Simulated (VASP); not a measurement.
Here is the system:

```xyz
2
Lattice="3.7348 -1.9192 -0.0027 3.7253 1.9005 -0.0027 2.7545 -0.0069 3.1581" Properties=species:S:1:pos:R:3 pbc="T T T"
As     2.3196    -0.0058     0.7159
As     7.8950    -0.0197     2.4368
```

All values below come from PBE GGA, VASP's PBE PAW potentials (set 64) (plane waves; VASP). Settings: 480 eV cut-off, 10×10×10 Γ-centred mesh, first-order Methfessel-Paxton smearing of 0.10 eV, potentials As.

Question: Predict the energy per atom (σ→0), band gap (on the k-mesh) with the smallest direct gap where there is one.

Answer: 
```
Quantity                                                    Result
------------------------  ----------------------------------------
band gap (on the k-mesh)  none (metal, semimetal or under 0.01 eV)
energy per atom (σ→0)                               -4.673 eV/atom
```

Only differences to runs with the same potentials and settings are physical.

The compound is As in the a7 structure. This cell was strained or had an atom moved on purpose.
